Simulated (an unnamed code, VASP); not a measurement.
# CaSe in two plane-wave programs

One calculation is typed for both programs; each brings its own data sets. How far apart do they land? The cell is taken from a series of runs on this material, whose earlier steps may have relaxed, scaled, displaced or heated it; both programs get it as it stands.

Method: plane waves, with VASP 6.6.1 beside it; PBEsol, in the unnamed code.

## (1) Starting point

The cell holds 4 atoms: 2 Ca and 2 Se. Cell: a = 4.065 Å, b = 4.065 Å, c = 29.720 Å, α = 90.0°, β = 90.0°, γ = 90.0°. Vacuum lies along c.

## (2) the unnamed code: zone-centre phonons, PBEsol

The unnamed code runs on its PAW soft_1 files.

Second derivatives magnify differences that forces hide, and they need a tight electronic threshold.

input.yaml reads:

```yaml
crystal:
  lattice:
    - [2.8746987859, 2.8746987859, 0.0]
    - [-2.8746987859, 2.8746987859, 0.0]
    - [0.0, 0.0, 29.72001088]
  atoms:
    - { symbol: Ca, position: [0.0, 0.0, 0.222833663] }
    - { symbol: Ca, position: [0.5, 0.5, 0.3141782535] }
    - { symbol: Se, position: [0.5, 0.5, 0.2162261319] }
    - { symbol: Se, position: [0.0, 0.0, 0.3207857846] }
  periodic: [true, true, false]
kpoints:
  mp_grid: { grid: [8, 8, 1] }
hamiltonian:
  xc: pbesol
  pseudopotentials: { kind: paw, paw: { folder: soft_1 }, xc_functional: pbe }
scf:
  occupations: { method: fixed }
output:
  eigenvalues: true
phonons:
  method: dfpt
  dielectric: true
```

On the command line:

```console
> dft run input.yaml --threads 4 --pin off --max-ram 16384MiB --backend cpu --events-out ev --progress --plain --runs-dir out
```

Numbers of over 12 decimals in the logs are rounded to 6 here.

Output:

```text
Warning: phonons.dielectric: true without phonons.rigid_motions: the static dielectric tensor ε⁰ will be withheld (ε∞, Z* and the rows of modes are given); for a crystal or a slab, whose only rigid motions are the translations, set phonons.rigid_motions: translations
Warning: crystal.symmetry: narrowed to the stabiliser of the run's FFT grids — unitary ops 16 → 8. A phonons.method: dfpt run fills in the rows of the dynamical matrix that it does not solve by its symmetry operations, which is exact only for operations that map its FFT grids onto themselves: filled in by any other, the frequencies could depend on the order in which like atoms are typed, or, by more than the grids' own error, on where the crystal sits among the grids' points. Excluded: 8 operations. The run can therefore solve more perturbations, solve them on more k-points, or both, and cost more. [rest of the remark cut]
Engine: dft, aarch64-unknown-linux-gnu
Pseudopotentials: kind: paw
Pseudopotential: Ca, paw, valence charge 10, recommended cutoff 420 eV (normal), soft_1/Ca.paw
Pseudopotential: Se, paw, valence charge 16, recommended cutoff 420 eV (normal), soft_1/Se.paw
Functional definition: PBEsol
  exchange = pbesol_x
  correlation = pbesol_c
Crystal: 4 atoms, lattice volume = 491.206 Å³
Basis set: ecut = 420 eV, 9635 PW (Γ), exchange–correlation on 60×60×400 points (8 copies of the dense FFT grid, shifted against one another)
Bands: 32, of which v1, the nominal top of the filled ones, is band 26 counted from 1 (25 counted from 0)
Symmetry: 16 space group operations
k-points: 21 of 64 (irreducible under 2 space group operations, time reversal used)
Non-local potential: Ca, projectors of the file, l = 0: 3, l = 1: 2, l = 2: 2
Non-local potential: Se, projectors of the file, l = 0: 2, l = 1: 2, l = 2: 3, l = 3: 1
PAW form: soft (Blöchl's): semilocal exchange-correlation on the pseudo side does not see the compensation charge
PAW frozen core: Ca, regenerated for the run's functional, and the local potential with it (the file was generated under x = pbe(κ = 0.804, μ = 0.219515), c = pbe(β = 0.066725))
PAW frozen core: Se, regenerated for the run's functional, and the local potential with it (the file was generated under x = pbe(κ = 0.804, μ = 0.219515), c = pbe(β = 0.066725))
PAW one-centre angular grid: Ca, 110 points (default); XC on 64 Gauss nodes
PAW one-centre angular grid: Se, 590 points (default); XC on 64 Gauss nodes
Initial density: superposition of atomic densities (neutral atoms: chi_scale 0, normalization atom)
Initial wavefunctions: pseudopotential atomic-orbital guess
Functional: x = pbesol(κ = 0.804, μ = 0.123457), c = pbesol(β = 0.046)
SCF iter   1: F=—  HF=-14444.155320 eV  |F-HF|=—  |Δ(HF+E_count)|=         —  Δρ=1.37e-2  dr2=3.05e0  ethr=3.10e-3  ⟨swp⟩=10.2  Hψ=3841  notcnv=0  defer=89
preconditioner: auto → Resta (q_TF=auto, 1.876 Å⁻¹)  ε∞=1.5  [insulator: Δε(μ)=3.077 eV  Ē_g=9.391 eV  n_scr=60 (ndim 8)  ℏωp=6.7 eV  f_vac=0.730  ε∞_Penn≈1.5  vacuum switching on, ρ_ref=6.4e-3 e/Å³]
SCF iter   2: F=—  HF=-14443.245023 eV  |F-HF|=—  |Δ(HF+E_count)|=   9.10e-1  Δρ=5.88e-3  dr2=2.69e-1  ethr=3.10e-3  ⟨swp⟩=5.2  Hψ=1428  notcnv=0  defer=80
SCF iter   3: F=—  HF=-14443.217037 eV  |F-HF|=—  |Δ(HF+E_count)|=   2.80e-2  Δρ=2.48e-3  dr2=4.85e-2  ethr=5.17e-4  ⟨swp⟩=3.7  Hψ=1212  notcnv=0  defer=84
SCF iter   4: F=—  HF=-14443.233124 eV  |F-HF|=—  |Δ(HF+E_count)|=   1.61e-2  Δρ=6.84e-4  dr2=6.10e-3  ethr=9.33e-5  ⟨swp⟩=5.1  Hψ=1437  notcnv=0  defer=84
SCF iter   5: F=—  HF=-14443.233177 eV  |F-HF|=—  |Δ(HF+E_count)|=   5.28e-5  Δρ=2.99e-4  dr2=4.86e-4  ethr=1.17e-5  ⟨swp⟩=4.4  Hψ=1444  notcnv=0  defer=84
SCF iter   6: F=—  HF=-14443.233583 eV  |F-HF|=—  |Δ(HF+E_count)|=   4.07e-4  Δρ=6.65e-5  dr2=2.03e-5  ethr=9.34e-7  ⟨swp⟩=3.0  Hψ=1167  notcnv=0  defer=84
SCF iter   7: F=—  HF=-14443.233597 eV  |F-HF|=—  |Δ(HF+E_count)|=   1.34e-5  Δρ=1.93e-5  dr2=1.93e-6  ethr=3.91e-8  ⟨swp⟩=3.6  Hψ=1468  notcnv=0  defer=82
SCF iter   8: F=—  HF=-14443.233636 eV  |F-HF|=—  |Δ(HF+E_count)|=   3.92e-5  Δρ=4.89e-6  dr2=1.09e-7  ethr=3.71e-9  ⟨swp⟩=3.1  Hψ=1435  notcnv=0  defer=82
SCF iter   9: F=—  HF=-14443.233636 eV  |F-HF|=—  |Δ(HF+E_count)|=   1.83e-7  Δρ=8.30e-7  dr2=3.07e-9  ethr=2.10e-10  ⟨swp⟩=3.0  Hψ=1295  notcnv=0  defer=82
SCF iter  10: F=—  HF=-14443.233636 eV  |F-HF|=—  |Δ(HF+E_count)|=   2.78e-9  Δρ=1.98e-7  dr2=1.49e-10  ethr=5.90e-12  ⟨swp⟩=3.0  Hψ=1360  notcnv=0  defer=82
SCF iter  11: F=-14443.233636 eV  HF=-14443.233636 eV  |F-HF|=3.82e-11  |Δ(HF+E_count)|=   1.15e-9  Δρ=4.72e-8  dr2=1.16e-11  ethr=1.00e-12  ⟨swp⟩=35.7  Hψ=7707  notcnv=0
SCF 1 converged in 11 iterations: F = -14443.233636 eV  dr2 = 1.16e-11
  greatest PAW one-centre occupation: 1.000 electrons in one spin orbital (limit 2), on the Se atom at site 3 (counted from 0), in its partial waves of l = 2
DFPT response loops at Γ: preconditioner auto → none (the input reference at scf.mixing.eps_inf says where Resta's filter doesn't serve); β = 0.50; Broyden in place of MSR1
── the response to a field inside a basis, on 10×10×1 k-points: an SCF that follows is theirs, and a resumed run solves both again ──
Bands: 27, of which v1, the nominal top of the filled ones, is band 26 counted from 1 (25 counted from 0)
k-points: 15 of 100 (irreducible under 8 space group operations)
Initial density: handed on by an earlier stage of this run
Initial wavefunctions: pseudopotential atomic-orbital guess (no wavefunctions were taken with the density)
Eigensolver: Dense (15 Hₖ)
SCF iter   1: F=—  HF=-14443.219541 eV  |F-HF|=—  |Δ(HF+E_count)|=         —  Δρ=5.86e-5  dr2=3.28e-6  ethr=1.00e-1
preconditioner: auto → Resta (q_TF=auto, 1.876 Å⁻¹)  ε∞=1.9  [insulator: Δε(μ)=2.469 eV  Ē_g=7.110 eV  n_scr=60 (ndim 8)  ℏωp=6.7 eV  f_vac=0.759  ε∞_Penn≈1.9  vacuum switching on, ρ_ref=3.7e-3 e/Å³]
SCF iter   2: F=—  HF=-14443.219547 eV  |F-HF|=—  |Δ(HF+E_count)|=   6.56e-6  Δρ=3.07e-5  dr2=9.53e-7  ethr=6.31e-9
SCF iter   3: F=-14443.219550 eV  HF=-14443.219550 eV  |F-HF|=3.66e-8  |Δ(HF+E_count)|=   2.56e-6  Δρ=3.81e-6  dr2=7.25e-8  ethr=1.83e-9
SCF 1 converged in 3 iterations: F = -14443.219550 eV  dr2 = 7.25e-8
DFPT response loops at Γ: mixed as the last ones told, above
SCF converged after 11 iterations
Free energy (F): -14443.233636 eV
Harris-Foulkes:  -14443.233636 eV  (|F-HF|=3.82e-11)
Internal energy: -14443.233636 eV  (E = F + TS)
E sigma→0 (E₀):  -14443.233636 eV
Fermi energy:    -4.905890 eV
--- Per-component energies (eV) ---
  E_band       = -1632.967168
  E_kinetic    = 733.017196
  E_local      = -90499.682105  (includes V_loc(G=0)·N_el)
  E_nonlocal   = -524.272859
  E_hartree    = 44840.367459
  E_xc         = -424.468621
  E_vxc        = -499.431456  (∫ρ·V_xc dr)
  E_paw        = -5859.910282  (= ΣΔE_a)
  E_vpaw       = -523.331769  (= ΣTr[D̂ρ^β])
  E_aug_tail   = -0.000764  (compensation charges beyond the density's cutoff)
  E_ewald      = 37289.461848
  E_core_change = 2.254493  (= ΣΔE_core)
  E_smearing   = -0.000000  (= −TS)
  E_closure    = 0.000000  (closes the sum)
  Σ components = -14443.233636   (vs F -14443.233636, Δ=0.00e0)
--- Band table (eV; the first three rows and the last of 21) ---
  k-point 0: bands = [... 22 lower, -5.2395, -5.2395, -4.9059, -4.9059, -2.6713, -1.8123 (-1.8123°), -1.6733 (-1.6733°), -0.6837, ... 2 higher]
  k-point 1: bands = [... 22 lower, -5.5367, -5.4210, -5.3558, -5.0710, -2.2448, -1.6285 (-1.6285°), -1.2908 (-1.2908°), -0.8113 (-0.8115°), ... 2 higher]
  k-point 2: bands = [... 22 lower, -6.0874, -5.6529, -5.6025, -5.4155, -1.5103, -1.2292 (-1.2292°), -0.8258 (-0.8258°), -0.6603 (-0.6603°), ... 2 higher]
  k-point 20: bands = [... 22 lower, -6.2630, -6.2630, -5.5713, -5.5713, -2.1834, -2.1834, 0.4169, 0.4169, ... 2 higher]
  ° read free of the cell's end (the report's vacuum.weakly_bound_levels)
--- Phonons (Γ-DFPT): 8 representative perturbations + reference, on 21 of 64 k-points (Σ response iterations 39) ---
  ASR residual: 9.877e-5 → 0.000e0 eV/Å²; symmetrization residual: 9.166e-6 eV/Å²
  The last average, over the group as it would stand without the narrowing to the FFT grids, took up to 4.545e-6 eV/Å² of the zone centre's force constants
  ASR residual per site (eV/Å²): 9.16e-5 8.95e-5 9.88e-5 9.53e-5
  Γ frequencies (cm⁻¹): 0.00 0.00 0.00 71.31 71.31 110.49 169.23 201.26 201.26 205.16 205.16 209.15
  ε∞ (high-frequency dielectric tensor):
        2.041034    -0.000000    -0.000000
       -0.000000     2.041034     0.000000
       -0.000000     0.000000     1.181367
  α∞ (the layer's polarisability for a field applied outside it; Å, Gaussian; ε∞ is over the cell's 29.720 Å):
        2.462091    -0.000000    -0.000000
       -0.000000     2.462091     0.000000
       -0.000000     0.000000     0.428941
  ε⁰ (static dielectric tensor): not given — the deck does not say what the cell's rigid motions are, and on a molecule in a box or a wire the rigid rotations would enter the sum over the modes at Γ. For a crystal or a slab, whose only rigid motions are the translations, set phonons.rigid_motions: translations.
  Born effective charges Z* (e; rows j = field, columns β = displacement):
    site 0:
         2.52527    0.00000    0.00000
        -0.00000    2.52527   -0.00000
         0.00000   -0.00000    0.38043
    site 1:
         2.52527   -0.00000   -0.00000
        -0.00000    2.52527    0.00000
        -0.00000    0.00000    0.38043
    site 2:
        -2.52527    0.00000   -0.00000
         0.00000   -2.52527    0.00000
        -0.00000   -0.00000   -0.38043
    site 3:
        -2.52527    0.00000    0.00000
         0.00000   -2.52527   -0.00000
         0.00000    0.00000   -0.38043
  Z* charge neutrality: 2.952e-3 e pre-enforcement
  solved inside a basis spanned on kpoints, on 10×10×1 k-points, its susceptibility summed on 12×12×1: ε∞ is read to err by 5.4e-3, Z* by 1.9e-2 e (field_mesh: kpoints solves on kpoints); Z* is corrected for what the basis lacks
  optical modes at Γ without the LO–TO term, one row a degenerate level:
      ω (cm⁻¹)  modes    IR ((D/Å)²/amu)
         71.31      2             0.0000
        110.49      1             0.0000
        169.23      1             0.0000
        201.26      2            22.1356
        205.16      2             0.0000
        209.15      1             0.2512
```

It took 2.3 min on 4 threads of Arm Neoverse V2, shared host; peak memory 2.1 GiB.

In the SCF lines HF is the Harris–Foulkes energy and dr2 the Hartree energy of the density residual, in eV; the loop may stop once dr2 is under the threshold and the program's other checks hold. Hψ counts applications of the Hamiltonian.

(Part 1 of 3 ends here.)

[Lines on the potential files, build, host, timing and source positions are cut from VASP's logs without a mark.]

[Logs are printed without paths, hosts, clocks, repeated set-up lines and the standing remarks that a program may print on its own settings, such as how far it seeks lower states.]

[Hosts, paths, dates, database ids (printed as entryN), source tags and the programs' standing remarks are cut or masked in the printed files.]

[VASP runs that did not converge can be left out without a line of their own.]
